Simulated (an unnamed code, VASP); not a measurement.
# GePt: VASP beside the unnamed code, part 2 of 2

Wanted: the spread between two codes on one cell, functional and k mesh. The cell is generated by rule, not measured, and may not be a known phase. The cell is taken from a series of runs on this material, whose earlier steps may have relaxed, scaled, displaced or heated it; both programs get it as it stands.

VASP 6.6.1 and the unnamed code.

So far. Step 2 (unnamed code: single point, r2SCAN, pair 1): The run ends at a pressure of 0.83 GPa, with forces up to 0.11 eV/Å. Step 3 (VASP: single point, r2SCAN, pair 1): The run ends at a pressure of 0.93 GPa, with forces up to 0.12 eV/Å.

### 5. VASP: single point, r2SCAN, pair 2

Level of this step: r2SCAN; plane waves and PAW (Pt, Ge_d); invented cell (VASP).

A single point takes one fixed geometry, so differences don't come from the geometry; what else differs is listed under the comparison.

The input, INCAR:

```
SYSTEM = GePt
PREC = Accurate
ENCUT = 550
EDIFF = 1E-06
NELM = 120
ISMEAR = 1
SIGMA = 0.2
LREAL = .FALSE.
ALGO = Normal
METAGGA = R2SCAN
LASPH = .TRUE.
NBANDS = 30
LORBIT = 11
LWAVE = .FALSE.
LCHARG = .FALSE.
ISIF = 2
GGA_COMPAT = .FALSE.
LMIXTAU = .TRUE.
KPAR = 2
```

The input, POSCAR:

```
GePt
1.0
   -3.1569466852      0.0000000000      0.0000000000
    0.0000000000     -3.1569466852     -3.1569466852
    0.0000000000     -3.1569466852      3.1569466852
Pt Ge
2 2
Direct
    0.0000000000      0.5348437940      0.4651562060
    0.0000000000      0.9651562060      0.0348437940
    0.5000000000      0.0200020589      0.5200020589
    0.5000000000      0.4799979411      0.9799979411
```

The input, KPOINTS:

```
Automatic mesh
0
Gamma
14 10 10
0 0 0
```

Potentials, in the order of the species: Pt and Ge_d (PBE family, release 64).

Launch:

```console
> mpirun -np 2 vasp_std
```

Numbers of over 12 decimals in the logs are rounded to 6 here.

Log:

```text
[banner, memory and clock lines left out]
running    2 mpi-ranks, on    1 nodes
[...]
[... a notice as in an earlier step ...]

 LDA part: xc-table for (None), standard interpolation
 POSCAR, INCAR and KPOINTS ok, starting setup
[...]
entering main loop
       N       E                     dE             d eps       ncg     rms          rms(c)
DAV:   1     0.360027778087E+03    0.36003E+03   -0.24267E+04 18948   0.435E+03
DAV:   2    -0.685911388880E+02   -0.42862E+03   -0.40853E+03 14942   0.940E+02
DAV:   3    -0.137016950986E+03   -0.68426E+02   -0.65379E+02 16460   0.193E+02
DAV:   4    -0.140170145721E+03   -0.31532E+01   -0.31126E+01 17436   0.463E+01
[...]
DAV:  14    -0.130805805180E+03   -0.50507E-04   -0.76734E-05 16070   0.659E-02    0.115E-02
DAV:  15    -0.130805809568E+03   -0.43874E-05   -0.15056E-05 13934   0.231E-02    0.336E-03
DAV:  16    -0.130805810488E+03   -0.92085E-06   -0.40538E-06 13874   0.130E-02
   1 F= -.13080581E+03 E0= -.13080513E+03  d E =-.203969E-02
```

Hardware: 2 MPI ranks of Intel Xeon 6975P-C (Granite Rapids), shared host.

From OUTCAR (step 5):

```text
  Total        0.0823115     -0.0962556      3.1216179      0.0000000      0.0000000      0.0000000
  in kB        2.0957496     -2.4507822     79.4801336      0.0000000      0.0000000      0.0000000
  external PRESSURE =      26.3750337 kB  Pullay stress =       0.0000000 kB

 POSITION                                       TOTAL-FORCE (eV/Angst)
 -----------------------------------------------------------------------------------
      0.00000     -3.15695     -0.22000         0.000000      0.000000      0.782812
      0.00000     -3.15695     -2.93695         0.000000      0.000000     -0.782812
     -1.57847     -1.70476      1.57847         0.000000      0.018867      0.000000
     -1.57847     -4.60913      1.57847         0.000000     -0.018867      0.000000
 -----------------------------------------------------------------------------------
    total drift:                               -0.000000      0.000000     -0.000000

  FREE ENERGIE OF THE ION-ELECTRON SYSTEM (eV)
  ---------------------------------------------------
  free  energy   TOTEN  =      -130.8058104883 eV

  energy  without entropy=     -130.8037708024  energy(sigma->0) =     -130.80513059

[... 2 parts as in an earlier step ...]

[... 1 further part left out ...]
[key lines of the parts left out:]
E-fermi :   9.7565
```

The run ends at a pressure of 2.64 GPa, with forces up to 0.78 eV/Å.

### 6. The unnamed code: single point, r2SCAN, pair 2

The same cell, functional, mesh and smearing now go to the unnamed code, which takes its cutoff from its data sets.

The cell is taken from a series of runs on this material, whose earlier steps may have relaxed, scaled, displaced or heated it; both programs get it as it stands.

The input, input.yaml:

```yaml
crystal:
  lattice:
    - [-3.1569466852, 0.0, 0.0]
    - [0.0, -3.1569466852, -3.1569466852]
    - [0.0, -3.1569466852, 3.1569466852]
  atoms:
    - { symbol: Pt, position: [0.0, 0.534843794, 0.465156206] }
    - { symbol: Pt, position: [0.0, -0.034843794, 0.034843794] }
    - { symbol: Ge, position: [0.5, 0.0200020589, 0.5200020589] }
    - { symbol: Ge, position: [0.5, 0.4799979411, -0.0200020589] }
kpoints:
  mp_grid: { grid: [14, 10, 10] }
hamiltonian:
  xc: r2scan
scf:
  occupations: { method: methfessel_paxton, width: 0.2 }
output:
  forces: true
  stress: true
  eigenvalues: true
```

Launch:

```console
> dft run input.yaml --threads 4 --pin off --max-ram 7168MiB --backend cpu --events-out ev --progress --plain --runs-dir out
```

Log:

```text
[...]
Crystal: 4 atoms, lattice volume = 62.926 Å³
Basis set: ecut = 500 eV, 1583 PW (Γ), exchange–correlation on 96×144×144 points (64 copies of the dense FFT grid, shifted against one another)
Bands: 39, of which v1, the nominal top of the filled ones, is band 32 counted from 1 (31 counted from 0)
Symmetry: 8 space group operations
[...]
k-points: 248 of 1400
[...]
k-point 0: bands = [... 28 lower, 15.9470, 16.2142, 16.2564, 17.9799, 18.8845, 20.0651, 20.2690, 21.5170, ... 3 higher]
  k-point 1: bands = [... 28 lower, 15.8980, 16.0400, 16.3349, 18.1159, 19.1391, 20.0122, 20.2794, 21.2527, ... 3 higher]
  k-point 2: bands = [... 28 lower, 15.6282, 15.8126, 16.4945, 18.1742, 19.5119, 19.8591, 20.8521, 21.1678, ... 3 higher]
  k-point 247: bands = [... 28 lower, 15.1293, 15.6126, 16.8069, 16.9363, 17.8981, 18.3029, 19.2333, 19.3575, ... 3 higher]
[key lines of the parts left out:]
SCF converged after 8 iterations
Free energy (F): -33679.415270 eV
Fermi energy:    18.158040 eV
P = ⅓ Tr σ = 2.5356 GPa (25.356 kbar)
```

The job ended after 35 s (4 threads of Arm Neoverse N1, shared host; peak memory 0.89 GiB).

The run ends at a pressure of 2.54 GPa, with forces up to 0.76 eV/Å.

### 7. Differences

What differs besides the data sets and the points named for the pairs above, as far as they apply: the data sets hold 64 valence electrons in the unnamed code (on its default PAW (the set named soft_2) files) and 48 in VASP. Total energies have different zeros and are not compared.

Compared:

```tsv
quantity	unnamed code	VASP	difference
pressure (GPa)	2.54	2.64	-0.10
```

Forces (eV/Å; atoms numbered as in POSCAR):

```tsv
atom	unnamed code x, y, z	VASP x, y, z
Pt1	0.000, 0.000, 0.760	0.000, 0.000, 0.783
Pt2	0.000, 0.000, -0.760	0.000, 0.000, -0.783
Ge3	0.000, 0.027, 0.000	0.000, 0.019, 0.000
Ge4	0.000, -0.027, 0.000	0.000, -0.019, 0.000
```

The forces differ by 10.0 meV/Å r.m.s., which is 3.1 % of the r.m.s. force of 0.320 eV/Å (both taken over all components).

### 8. Outcome

| Quantity | Value |
| --- | --- |
| r.m.s. force difference (single point, r2SCAN, pair 1) | 5.7 meV/Å |
| r.m.s. force difference (single point, r2SCAN, pair 2) | 3.1 % of the r.m.s. force |

The r.m.s. force difference is 3.1 % of the r.m.s. force (single point, r2SCAN, pair 2), at about the 3 % picked in this series as the mark of a large difference. The data sets hold unlike numbers of valence electrons (64 in the unnamed code and 48 in VASP), so part of the differences may come from the potentials. Such differences can come from data sets, numerical settings and the points named under the comparisons, not from the functional's error against experiment.

[Lines on the potential files, build, host, timing and source positions are cut from VASP's logs without a mark.]

[Logs are printed without paths, hosts, clocks, repeated set-up lines and the standing remarks that a program may print on its own settings, such as how far it seeks lower states.]

[Hosts, paths, dates, database ids (printed as entryN), source tags and the programs' standing remarks are cut or masked in the printed files.]

[VASP runs that did not converge can be left out without a line of their own.]
